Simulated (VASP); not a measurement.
# HfBe2 (P4_2/mnm) in VASP: further runs

The runs below take HfBe2 through single point, with PBEsol.

All numbers are computed with VASP 6.6.1; they aren't measurements. Logs are shortened: lines on timing, memory, paths and dates and some standing lists are left out, and cuts for length are marked.

## (1) The structure

The structure is tetragonal, space group P4_2/mnm (No. 136). The conventional cell has a = 4.563 Å, b = 4.563 Å, c = 4.752 Å, α = 90.00°, β = 90.00°, γ = 90.00°. Hf (site symmetry mmm) is surrounded by 6 Be at 2.29 to 2.55 Å. Be (site symmetry m2m) has 1 Be at 1.87 Å as nearest neighbours.

The cell was built by a generator and needn't be a form met in nature.

## (2) Single point, PBEsol

Input file INCAR:

```
SYSTEM = HfBe2
PREC = Accurate
ENCUT = 520
EDIFF = 1E-7
ISMEAR = -1
SIGMA = 0.05
LREAL = .False.
LASPH = .True.
NELM = 100
ALGO = Normal
ISIF = 2
LWAVE = .False.
LCHARG = .False.
GGA = PS
NBANDS = 23
```

Input file KPOINTS:

```
Automatic mesh
0
Gamma
  5 5 5
  0 0 0
```

Input file POSCAR:

```
HfBe2
1.0
    4.5625478449      0.0000000000      0.0000000000
    0.0000000000      4.5625478449      0.0000000000
    0.0000000000      0.0000000000      4.7522823874
Hf Be
2 4
Direct
    0.0000000000      0.0000000000      0.0000000000
    0.5000000000      0.5000000000      0.5000000000
    0.3554616040      0.3554616040      0.0000000000
    0.1445383960      0.8554616040      0.5000000000
    0.6445383960      0.6445383960      0.0000000000
    0.8554616040      0.1445383960      0.5000000000
```

Potentials or basis: VASP PAW PBE potentials, release 64 (Hf_pv, Be).

The run is started by

```sh
$ cat potpaw_PBE.64/Hf_pv/POTCAR potpaw_PBE.64/Be/POTCAR > POTCAR
$ mpirun -np 1 vasp_std > vasp.out
```

OUTCAR:

```text
SYSTEM = HfBe2
   PREC = Accurate
   ENCUT = 520
   EDIFF = 1E-7
   ISMEAR = -1
   LREAL = .False.
   LASPH = .True.
   NELM = 100
   ISIF = 2
   GGA = PS

 ion  position               nearest neighbor table
   1  0.000  0.000  0.000-   3 2.29   5 2.29   4 2.55   6 2.55   4 2.55   6 2.55
   2  0.500  0.500  0.500-   4 2.29   6 2.29   5 2.55   3 2.55   3 2.55   5 2.55
   3  0.355  0.355  0.000-   5 1.87   1 2.29   2 2.55   2 2.55
   4  0.145  0.855  0.500-   6 1.87   2 2.29   1 2.55   1 2.55
   5  0.645  0.645  0.000-   3 1.87   1 2.29   2 2.55   2 2.55
   6  0.855  0.145  0.500-   4 1.87   2 2.29   1 2.55   1 2.55

  LATTYP: Found a simple tetragonal cell.
 ALAT       =     4.5625478449
 C/A-ratio  =     1.0415852171

  Lattice vectors:

 A1 = (   4.5625478449,   0.0000000000,   0.0000000000)
 A2 = (   0.0000000000,   4.5625478449,   0.0000000000)
 A3 = (   0.0000000000,   0.0000000000,   4.7522823874)

Analysis of symmetry for initial positions (statically):
=====================================================================
 Subroutine PRICEL returns:
 Original cell was already a primitive cell.

 Routine SETGRP: Setting up the symmetry group for a
 simple tetragonal supercell.

 Subroutine GETGRP returns: Found 16 space group operations
 (whereof  8 operations were pure point group operations)
 out of a pool of 16 trial point group operations.

The static configuration has the point symmetry D_2h.
 The point group associated with its full space group is D_4h.

Analysis of symmetry for dynamics (positions and initial velocities):
=====================================================================
 Subroutine PRICEL returns:
 Original cell was already a primitive cell.

 Routine SETGRP: Setting up the symmetry group for a
 simple tetragonal supercell.

 Subroutine GETGRP returns: Found 16 space group operations
 (whereof  8 operations were pure point group operations)
 out of a pool of 16 trial point group operations.

The dynamic configuration has the point symmetry D_2h.
 The point group associated with its full space group is D_4h.

 Subroutine INISYM returns: Found 16 space group operations
 (whereof  8 operations are pure point group operations),
 and found     1 'primitive' translations

----------------------------------------------------------------------------------------

[... 94 lines left out ...]
   LREAL  =      F    real-space projection
   EDIFFG = 0.1E-05   stopping-criterion for IOM
   NSW    =      0    number of steps for IOM
   IBRION =     -1    ionic relax: 0-MD 1-quasi-New 2-CG
   NFREE  =      0    steps in history (QN), initial steepest desc. (CG)
   ISIF   =      2    stress and relaxation
   ISYM   =      2    0-nonsym 1-usesym 2-fastsym
   POTIM  = 0.5000    time-step for ionic-motion
   TEBEG  =    0.0;   TEEND  =   0.0 temperature during run
   PSTRESS=    0.0 pullay stress
   NELECT =      28.0000    total number of electrons
   NUPDOWN=      -1.0000    fix difference up-down
   EMIN   =  10.00;   EMAX   =-10.00  energy-range for DOS
   EFERMI =   0.00;   METHOD = LEGACY
   ISMEAR =    -1;   SIGMA  =   0.05  broadening in eV -4-tet -1-fermi 0-gaus
   EFERMI_NEDOS =   21; number of points for ismear=-14 and -15
   IALGO  =     38    algorithm
   IMIX   =      4    mixing-type and parameters
     AMIX     =   0.40;   BMIX     =  1.00
     AMIX_MAG =   1.60;   BMIX_MAG =  1.00
  volume/ion in A,a.u.               =      16.49       111.27
  Fermi-wavevector in a.u.,A,eV,Ry     =   1.074868  2.031206 15.719372  1.155341
  Thomas-Fermi vector in A             =   2.210708
   LORBIT       =      0    0 simple, 1 ext, 2 COOP (PROOUT), +10 PAW based schemes
   GGA     = PS    functional components
   LHFCALC =     F    Hartree Fock is set to
   AEXX    =    0.0000 exact exchange contribution
   IVDW    =     0    specifies the selected vdW correction
   LEPSILON=     F    determine dielectric tensor
   LRPA    =     F    only Hartree local field effects (RPA)
 non-spin polarized calculation
  energy-cutoff  :      520.00
  volume of cell :       98.93
 maximum number of plane-waves:      2682
 NGX is ok and might be reduce to    36
   NGX = 17   NGY = 17   NGZ = 17

 number of electron      27.9999998 magnetization

 Free energy of the ion-electron system (eV)
  ---------------------------------------------------
  ext. energy  EPLUGINS =         0.00000000
  ---------------------------------------------------
  free energy    TOTEN  =       -29.88055092 eV

  energy without entropy =      -29.85265854  energy(sigma->0) =      -29.86660473

 E-fermi :   2.9436     XC(G=0):  -9.9140

 val. band max:        2.9106631044   @ k =   0.4000   0.4000   0.4000
 cond. band min:       2.9577961959   @ k =   0.0000   0.0000   0.4000
 fundamental gap:      0.0471330915
 Fermi energy:         2.9435564551

 k-point     1 :       0.0000    0.0000    0.0000
  band No.  band energies     occupation
      1     -27.4835      2.00000
      2     -27.4835      2.00000
      3     -27.2859      2.00000
      4     -27.2859      2.00000
      5     -27.2227      2.00000
      6     -27.1725      2.00000
[... 457 lines left out ...]
     22       7.1861      0.00000
     23       7.4748      0.00000

------------------------ aborting loop because EDIFF is reached ----------------------------------------

  FORCE on cell =-STRESS in cart. coord.  units (eV):
  Direction    XX          YY          ZZ          XY          YZ          ZX
  --------------------------------------------------------------------------------------
  -------------------------------------------------------------------------------------
  Total        0.5963971      0.5963971      0.5810011      0.0000000      0.0000000      0.0000000
  in kB        9.6589291      9.6589291      9.4095836      0.0000000      0.0000000      0.0000000
  external PRESSURE =       9.5758140 kB  Pullay stress =       0.0000000 kB

 VOLUME and BASIS-vectors are now :
 -----------------------------------------------------------------------------
  energy-cutoff  :      520.00
  volume of cell :       98.93
      direct lattice vectors                 reciprocal lattice vectors
     4.562547845  0.000000000  0.000000000     0.219175784  0.000000000  0.000000000
     0.000000000  4.562547845  0.000000000     0.000000000  0.219175784  0.000000000
     0.000000000  0.000000000  4.752282387     0.000000000  0.000000000  0.210425206

 POSITION                                       TOTAL-FORCE (eV/Angst)
 -----------------------------------------------------------------------------------
      0.00000      0.00000      0.00000         0.000000      0.000000     -0.000000
      2.28127      2.28127      2.37614         0.000000      0.000000     -0.000000
      1.62181      1.62181      0.00000        -0.003283     -0.003283     -0.000000
      0.65946      3.90308      2.37614         0.003283     -0.003283     -0.000000
      2.94074      2.94074      0.00000         0.003283      0.003283      0.000000
      3.90308      0.65946      2.37614        -0.003283      0.003283      0.000000
 -----------------------------------------------------------------------------------
    total drift:                                0.000000      0.000000      0.000000

  FREE ENERGIE OF THE ION-ELECTRON SYSTEM (eV)
  ---------------------------------------------------
  free  energy   TOTEN  =       -29.8805509248 eV

  energy  without entropy=      -29.8526585416  energy(sigma->0) =      -29.86660473
```

Run time: 78 s. Hardware: 1 thread of Intel Xeon 6975P-C, shared host; peak memory 0.21 GiB.

Results:

```
Free energy            : -29.8806 eV
Pressure               : 1.0 GPa
Largest force          : 0.005 eV/Å
Band gap on the k mesh : none (metal or under the smearing width)
```

Forces on the atoms (eV/Å):
```
Hf   0.000  0.000  0.000
Hf   0.000  0.000  0.000
Be  -0.003 -0.003  0.000
Be   0.003 -0.003  0.000
Be   0.003  0.003  0.000
Be  -0.003  0.003  0.000
```

Caveat: the PAW data sets were made with another functional, which shifts forces and pressure a little. Spin-orbit coupling is left out, which matters for the levels of Hf.

(Part 1 of 2 ends here.)
